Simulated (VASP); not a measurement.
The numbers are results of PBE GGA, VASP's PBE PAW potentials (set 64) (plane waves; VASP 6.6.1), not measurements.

A VASP calculation is set up with these files.

**INCAR**
```
! general
SYSTEM=KCl
PREC  =Accurate
ENCUT =150
LREAL =.False.
LASPH =.True.

! electronic loop
EDIFF =1E-04
NELM  =100
ALGO  =Normal

! smearing
ISMEAR=0
SIGMA =0.01

! functional
GGA   =PE

! ions
ISIF  =2

! output
LWAVE =.False.
LCHARG=.False.
```

KPOINTS:
```
Automatic mesh
0
Gamma
4 4 4
0.5 0.5 0.5
```

**POSCAR**
```
KCl
1
    0.0000000000     3.2147610000     3.2147610000
    3.2147610000     0.0000000000     3.2147610000
    3.2147610000     3.2147610000     0.0000000000
K Cl
1 1
Direct
  0.0000000000   0.0000000000   0.0000000000
  0.5000000000   0.5000000000   0.5000000000
```

POTCAR, in this order: K_sv Cl (PBE.64 set). Program: vasp_std.

The cut-off of 150 eV is far too low for KCl: the energy isn't converged, and the pressure is mostly Pulay error, not a property of the crystal. Such an error pulls relaxed volumes low.

**Question.** Predict the energy per atom (σ→0), pressure.

**Answer.** 
```
Quantity                       Result
---------------------  --------------
energy per atom (σ→0)  -3.401 eV/atom
pressure                   -31.48 GPa
```

**OSZICAR**
```
...
DAV:   5    -0.698563767325E+01   -0.57453E-03   -0.57452E-03   352   0.421E-01    0.297E+01
DAV:   6    -0.680304253313E+01    0.18260E+00   -0.20333E-01   276   0.321E+00    0.179E+01
DAV:   7    -0.680274583628E+01    0.29670E-03   -0.23522E-01   296   0.352E+00    0.671E-01
DAV:   8    -0.680169835288E+01    0.10475E-02   -0.25051E-02   280   0.128E+00    0.190E-01
DAV:   9    -0.680212657372E+01   -0.42822E-03   -0.67191E-04   308   0.201E-01    0.128E-01
DAV:  10    -0.680273101472E+01   -0.60444E-03   -0.76174E-04   268   0.169E-01    0.308E-02
DAV:  11    -0.680276571859E+01   -0.34704E-04   -0.65229E-05   204   0.674E-02
   1 F= -.68027657E+01 E0= -.68027657E+01  d E =-.251813E-62
```

The structure comes from a computed database's KCl entry; how it stands against other phases isn't given here. The cell was not relaxed at this level. The k-mesh is coarse (spacing up to 0.42 per Å, 2π included), so the numbers may not be converged in it. The run is one of a series of settings (EDIFF = 1E-04, ENCUT = 150, KPOINTS 4×4×4 Γ-centred mesh shifted by (0.5, 0.5, 0.5) against the base run), some of them coarse on purpose.
